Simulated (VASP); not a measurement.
# VF2 (Fm-3m) in VASP: further runs

The runs below take VF2 through single point, with PBEsol.

Program: VASP 6.6.1. These are calculated values, not measurements. Logs are shortened: lines on timing, memory, paths and dates and some standing lists are left out, and cuts for length are marked.

## (1) The cell of the first run

It takes space group Fm-3m (No. 225, cubic). Conventional cell: a = 5.020 Å, b = 5.020 Å, c = 5.020 Å, α = 90.00°, β = 90.00°, γ = 90.00°. V (site symmetry m-3m) has 8 F at 2.17 Å within 2.9 Å. F (site symmetry -43m) has 4 V at 2.17 Å and 6 F at 2.51 Å within 2.9 Å.

## (2) Single point, PBEsol, collinear spin, ferromagnetic start (10.54 Å³/atom)

Input file INCAR:

```
  PREC = Accurate
  ENCUT = 520
  EDIFF = 1E-7
  ISMEAR = 0
  SIGMA = 0.05
  LREAL = F
  LASPH = T
  NELM = 150
  ALGO = Normal
  ISIF = 2
  LWAVE = F
  LCHARG = F
  ISPIN = 2
  MAGMOM = 2.59 0 0
  LORBIT = 11
  LMAXMIX = 4
  GGA = PS
  NBANDS = 24
```

Input file KPOINTS:

```
Automatic mesh
0
Gamma
  10 10 10
```

Input file POSCAR:

```
VF2
1.0
    0.0000000000      2.5100489486      2.5100489486
    2.5100489486      0.0000000000      2.5100489486
    2.5100489486      2.5100489486      0.0000000000
V F
1 2
Direct
    0.0000000000      0.0000000000      0.0000000000
    0.2500000000      0.2500000000      0.2500000000
    0.7500000000      0.7500000000      0.7500000000
```

Potentials or basis: VASP PAW PBE potentials, release 64 (V_sv, F).

Run with:

```console
$ cat potpaw_PBE.64/V_sv/POTCAR potpaw_PBE.64/F/POTCAR > POTCAR
$ mpirun -np 1 vasp_std > vasp.out
```

OUTCAR:

```text
PREC = Accurate
   ENCUT = 520
   EDIFF = 1E-7
   ISMEAR = 0
   LREAL = F
   LASPH = T
   NELM = 150
   ISIF = 2
   ISPIN = 2
   LORBIT = 11
   GGA = PS

 ion  position               nearest neighbor table
   1  0.000  0.000  0.000-   3 2.17   3 2.17   3 2.17   2 2.17   3 2.17   2 2.17   2 2.17   2 2.17

   2  0.250  0.250  0.250-   1 2.17   1 2.17   1 2.17   1 2.17
   3  0.750  0.750  0.750-   1 2.17   1 2.17   1 2.17   1 2.17

  LATTYP: Found a face centered cubic cell.
 ALAT       =     5.0200978972

  Lattice vectors:

 A1 = (   0.0000000000,   2.5100489486,   2.5100489486)
 A2 = (   2.5100489486,   0.0000000000,   2.5100489486)
 A3 = (   2.5100489486,   2.5100489486,   0.0000000000)

Analysis of symmetry for initial positions (statically):
=====================================================================
 Subroutine PRICEL returns:
 Original cell was already a primitive cell.

 Routine SETGRP: Setting up the symmetry group for a
 face centered cubic supercell.

 Subroutine GETGRP returns: Found 48 space group operations
 (whereof 48 operations were pure point group operations)
 out of a pool of 48 trial point group operations.

The static configuration has the point symmetry O_h .

Analysis of symmetry for dynamics (positions and initial velocities):
=====================================================================
 Subroutine PRICEL returns:
 Original cell was already a primitive cell.

 Routine SETGRP: Setting up the symmetry group for a
 face centered cubic supercell.

 Subroutine GETGRP returns: Found 48 space group operations
 (whereof 48 operations were pure point group operations)
 out of a pool of 48 trial point group operations.

The dynamic configuration has the point symmetry O_h .

Analysis of structural, dynamic, and magnetic symmetry:
=====================================================================
 Subroutine PRICEL returns:
 Original cell was already a primitive cell.

 Routine SETGRP: Setting up the symmetry group for a
 face centered cubic supercell.

 Subroutine GETGRP returns: Found 48 space group operations
 (whereof 48 operations were pure point group operations)
 out of a pool of 48 trial point group operations.

The overall configuration has the point symmetry O_h .

 Subroutine INISYM returns: Found 48 space group operations
 (whereof 48 operations are pure point group operations),
 and found     1 'primitive' translations

----------------------------------------------------------------------------------------

                                     Primitive cell

  volume of cell :      31.6284

  direct lattice vectors                    reciprocal lattice vectors
     0.000000000  2.510048949  2.510048949    -0.199199303  0.199199303  0.199199303
     2.510048949  0.000000000  2.510048949     0.199199303 -0.199199303  0.199199303
     2.510048949  2.510048949  0.000000000     0.199199303  0.199199303 -0.199199303

  length of vectors
     3.549745265  3.549745265  3.549745265     0.345023313  0.345023313  0.345023313

  position of ions in fractional coordinates (direct lattice)
     0.000000000  0.000000000  0.000000000
     0.250000000  0.250000000  0.250000000
     0.750000000  0.750000000  0.750000000

  ion indices of the primitive-cell ions
   primitive index   ion index
                 1           1
                 2           2
                 3           3

----------------------------------------------------------------------------------------

 KPOINTS: Automatic mesh

Automatic generation of k-mesh.
 Grid dimensions read from file:
 generate k-points for:   10   10   10

 Generating k-lattice:

  Cartesian coordinates                     Fractional coordinates (reciprocal lattice)
    -0.019919930  0.019919930  0.019919930     0.100000000  0.000000000  0.000000000
     0.019919930 -0.019919930  0.019919930     0.000000000  0.100000000  0.000000000
     0.019919930  0.019919930 -0.019919930     0.000000000  0.000000000  0.100000000

  Length of vectors
     0.034502331  0.034502331  0.034502331

  Shift w.r.t. Gamma in fractional coordinates (k-lattice)
     0.000000000  0.000000000  0.000000000

 Subroutine IBZKPT returns following result:
 ===========================================

 Found     47 irreducible k-points:

 Following reciprocal coordinates:
            Coordinates               Weight
  0.000000  0.000000  0.000000      1.000000
  0.100000  0.000000  0.000000      8.000000
  0.200000  0.000000  0.000000      8.000000
  0.300000  0.000000  0.000000      8.000000
  0.400000  0.000000  0.000000      8.000000
  0.500000  0.000000  0.000000      4.000000
[... 16 lines left out ...]
  0.300000  0.300000  0.000000      6.000000
  0.400000  0.300000  0.000000     24.000000
 [... further k-points ...]
   k-points           NKPTS =     47   k-points in BZ     NKDIM =     47   number of bands    NBANDS=     24
   number of dos      NEDOS =    301   number of ions     NIONS =      3
   total plane-waves  NPLWV =  21952
   dimension x,y,z NGX =    28 NGY =   28 NGZ =   28
   dimension x,y,z NGXF=    56 NGYF=   56 NGZF=   56
   ions per type =               1   2
   NGX,Y,Z   is equivalent  to a cutoff of  13.11, 13.11, 13.11 a.u.
   NGXF,Y,Z  is equivalent  to a cutoff of  26.23, 26.23, 26.23 a.u.
 SYSTEM =  unknown system
   PREC   = accura    normal or accurate (medium, high low for compatibility)
   ISTART =      0    job   : 0-new  1-cont  2-samecut
   ICHARG =      2    charge: 1-file 2-atom 10-const
   ISPIN  =      2    spin polarized calculation?
   LNONCOLLINEAR =      F non collinear calculations
   LSORBIT =      F    spin-orbit coupling
   LASPH  =      T    aspherical Exc in radial PAW
   ENCUT  =  520.0 eV  38.22 Ry    6.18 a.u.   6.60  6.60  6.60*2*pi/ulx,y,z
   NELM   =    150;   NELMIN=  2; NELMDL= -5     # of ELM steps
   EDIFF  = 0.1E-06   stopping-criterion for ELM
   LREAL  =      F    real-space projection
   EDIFFG = 0.1E-05   stopping-criterion for IOM
   NSW    =      0    number of steps for IOM
   IBRION =     -1    ionic relax: 0-MD 1-quasi-New 2-CG
   NFREE  =      0    steps in history (QN), initial steepest desc. (CG)
   ISIF   =      2    stress and relaxation
   ISYM   =      2    0-nonsym 1-usesym 2-fastsym
   POTIM  = 0.5000    time-step for ionic-motion
   TEBEG  =    0.0;   TEEND  =   0.0 temperature during run
   PSTRESS=    0.0 pullay stress
   NELECT =      27.0000    total number of electrons
   NUPDOWN=      -1.0000    fix difference up-down
   EMIN   =  10.00;   EMAX   =-10.00  energy-range for DOS
   EFERMI =   0.00;   METHOD = LEGACY
   ISMEAR =     0;   SIGMA  =   0.05  broadening in eV -4-tet -1-fermi 0-gaus
   EFERMI_NEDOS =   21; number of points for ismear=-14 and -15
   IALGO  =     38    algorithm
   IMIX   =      4    mixing-type and parameters
     AMIX     =   0.40;   BMIX     =  1.00
     AMIX_MAG =   1.60;   BMIX_MAG =  1.00
  volume/ion in A,a.u.               =      10.54        71.15
  Fermi-wavevector in a.u.,A,eV,Ry     =   1.552997  2.934738 32.814519  2.411799
  Thomas-Fermi vector in A             =   2.657291
   LORBIT       =     11    0 simple, 1 ext, 2 COOP (PROOUT), +10 PAW based schemes
   GGA     = PS    functional components
   LHFCALC =     F    Hartree Fock is set to
   AEXX    =    0.0000 exact exchange contribution
   IVDW    =     0    specifies the selected vdW correction
   LEPSILON=     F    determine dielectric tensor
   LRPA    =     F    only Hartree local field effects (RPA)
 spin polarized calculation
 Gauss-broadening in eV      SIGMA  =   0.05
  energy-cutoff  :      520.00
  volume of cell :       31.63
 maximum number of plane-waves:       875
 NGX is ok and might be reduce to    28
   NGX = 13   NGY = 13   NGZ = 13

 number of electron      26.9999991 magnetization       3.0000002

 Free energy of the ion-electron system (eV)
  ---------------------------------------------------
  ext. energy  EPLUGINS =         0.00000000
  ---------------------------------------------------
  free energy    TOTEN  =       -19.97728141 eV

  energy without entropy =      -19.97434835  energy(sigma->0) =      -19.97581488

 E-fermi :   7.8383     XC(G=0): -11.4846

 val. band max:        7.8309155602   @ k =  -0.2000   0.3000   0.1000
 cond. band min:       7.8420565930   @ k =   0.4000   0.2000   0.1000
 fundamental gap:      0.0111410328
 Fermi energy:         7.8383325545

 spin component 1

 k-point     1 :       0.0000    0.0000    0.0000
  band No.  band energies     occupation
      1     -57.8932      1.00000
      2     -31.8925      1.00000
      3     -31.8925      1.00000
      4     -31.8925      1.00000
      5     -19.6971      1.00000
      6     -18.0254      1.00000
[... 16 lines left out ...]
     23      24.5319      0.00000
     24      24.5320      0.00000
[... 598 lines left out ...]
      2     -31.9803      1.00000
      3     -31.9178      1.00000
      4     -31.9139      1.00000
      5     -19.0217      1.00000
      6     -18.5042      1.00000
[... 16 lines left out ...]
     23      24.5306      0.00000
     24      25.6145      0.00000

 [... further k-points ...]

 spin component 2

 k-point     1 :       0.0000    0.0000    0.0000
  band No.  band energies     occupation
      1     -55.1735      1.00000
      2     -29.1968      1.00000
      3     -29.1968      1.00000
      4     -29.1968      1.00000
      5     -19.6326      1.00000
      6     -18.0239      1.00000
[... 16 lines left out ...]
     23      25.6530      0.00000
     24      25.6531      0.00000
[... 598 lines left out ...]
      2     -29.3165      1.00000
      3     -29.2277      1.00000
      4     -29.2223      1.00000
      5     -18.9511      1.00000
      6     -18.4822      1.00000
[... 16 lines left out ...]
     23      25.2136      0.00000
     24      26.2486      0.00000

 [... further k-points ...]
[... 5 lines left out ...]
  --------------------------------------------------------------------------------------
  -------------------------------------------------------------------------------------
  Total        1.1505743      1.1505743      1.1505743     -0.0000000      0.0000000     -0.0000000
  in kB       58.2839111     58.2839111     58.2839111     -0.0000000      0.0000000     -0.0000000
  external PRESSURE =      58.2839111 kB  Pullay stress =       0.0000000 kB

 VOLUME and BASIS-vectors are now :
 -----------------------------------------------------------------------------
  energy-cutoff  :      520.00
  volume of cell :       31.63
      direct lattice vectors                 reciprocal lattice vectors
     0.000000000  2.510048949  2.510048949    -0.199199303  0.199199303  0.199199303
     2.510048949  0.000000000  2.510048949     0.199199303 -0.199199303  0.199199303
     2.510048949  2.510048949  0.000000000     0.199199303  0.199199303 -0.199199303

 POSITION                                       TOTAL-FORCE (eV/Angst)
 -----------------------------------------------------------------------------------
      0.00000      0.00000      0.00000         0.000000      0.000000     -0.000000
      1.25502      1.25502      1.25502        -0.000000     -0.000000     -0.000000
      3.76507      3.76507      3.76507         0.000000      0.000000      0.000000
 -----------------------------------------------------------------------------------
    total drift:                                0.000000      0.000000      0.000000

  FREE ENERGIE OF THE ION-ELECTRON SYSTEM (eV)
  ---------------------------------------------------
  free  energy   TOTEN  =       -19.9772814149 eV

  energy  without entropy=      -19.9743483489  energy(sigma->0) =      -19.97581488

 total charge

# of ion       s       p       d       tot
------------------------------------------
    1        2.122   6.098   3.111  11.331
    2        1.742   4.359   0.000   6.101
    3        1.742   4.359   0.000   6.101
--------------------------------------------------
tot          5.605  14.817   3.111  23.533

 magnetization (x)

# of ion       s       p       d       tot
------------------------------------------
    1        0.017   0.016   2.694   2.727
    2        0.010  -0.017   0.000  -0.008
    3        0.010  -0.017   0.000  -0.008
--------------------------------------------------
tot          0.036  -0.019   2.694   2.711
```

Wall time 37 s (1 thread of Intel Xeon 6975P-C (Granite Rapids), shared host); peak memory 0.2 GiB.

What came out:

- Free energy: -19.9773 eV
- Pressure: 5.8 GPa
- Band gap on the k mesh: zero (filled and empty bands overlap)
- Net moment: 3.00 μB per cell
- Site moments: V +2.73; F -0.01 μB
- Valence electrons inside the program's atomic spheres: V 11.33; F 6.10

Caveat: the cell stands under pressure; the PAW data sets were made with another functional, which shifts forces and pressure a little; semilocal functionals often make such compounds metallic where correlation or magnetic order opens a gap, which also shifts bond lengths. With open d or f shells a metallic result of PBEsol can be an artefact of self-interaction; +U or a hybrid may open a gap.

## (3) Single point, PBEsol, collinear spin, ferromagnetic start

This run uses another cell than the first one, of 10.72 Å³/atom.

Input file INCAR:

```
PREC = Accurate ; ENCUT = 520
EDIFF = 1E-6 ; ISMEAR = 0
SIGMA = 0.05 ; LREAL = F
LASPH = T ; NELM = 150
ALGO = Normal ; ISIF = 2
LWAVE = F ; LCHARG = T
ISPIN = 2 ; MAGMOM = 3 0 0
LORBIT = 11 ; LMAXMIX = 4
GGA = PS ; LELF = T
LVHAR = T ; NBANDS = 24
```

KPOINTS is that of step 2.

Input file POSCAR:

```
VF2
1.0
    0.0000000000      2.5238520607      2.5238520607
    2.5238520607      0.0000000000      2.5238520607
    2.5238520607      2.5238520607      0.0000000000
V F
1 2
Direct
    0.0000000000      0.0000000000      0.0000000000
    0.2500000000      0.2500000000      0.2500000000
    0.7500000000      0.7500000000      0.7500000000
```

Potentials or basis: VASP PAW PBE potentials, release 64 (V_sv, F).

Run with:

```console
$ cat potpaw_PBE.64/V_sv/POTCAR potpaw_PBE.64/F/POTCAR > POTCAR
$ mpirun -np 1 vasp_std > vasp.out
```

It took 32 s on 1 thread of Intel Xeon 6975P-C (Granite Rapids), shared host; peak memory 0.2 GiB.

It converged, with:

| Property | Result |
| --- | --- |
| Free energy | -19.9938 eV |
| Pressure | 3.4 GPa |
| Band gap on the k mesh | zero (filled and empty bands overlap) |
| Net moment | 3.00 μB per cell |
| Site moments | V +2.73; F -0.01 μB |
| Valence electrons inside the program's atomic spheres | V 11.31; F 6.10 |

Levels at points of the mesh, in eV from the Fermi level:
Spin up:
```csv
k point,band 12,band 13,band 14,band 15,band 16,band 17,band 18,band 19
"(0.00, 0.00, 0.00)",-7.00,-1.53,-1.53,0.20,0.98,0.98,0.98,9.66
"(0.50, 0.00, 0.00)",-8.00,-1.28,-1.28,-0.44,0.63,0.63,4.46,6.24
"(0.50, 0.50, 0.00)",-6.49,-1.53,-1.02,-0.59,0.23,0.23,6.66,7.36
```
Spin down:
```csv
k point,band 8,band 9,band 10,band 11,band 12,band 13,band 14,band 15,band 16,band 17
"(0.00, 0.00, 0.00)",-9.42,-9.42,-6.96,-6.96,-6.96,1.20,1.44,1.44,2.97,2.97
"(0.50, 0.00, 0.00)",-8.62,-8.49,-8.45,-7.92,-7.92,1.65,1.65,1.70,2.69,2.69
"(0.50, 0.50, 0.00)",-9.20,-9.20,-7.05,-7.05,-6.48,1.03,1.51,2.13,2.32,2.32
```

Caveat: the cell stands under pressure; the PAW data sets were made with another functional, which shifts forces and pressure a little; semilocal functionals often make such compounds metallic where correlation or magnetic order opens a gap, which also shifts bond lengths. With open d or f shells a metallic result of PBEsol can be an artefact of self-interaction; +U or a hybrid may open a gap.
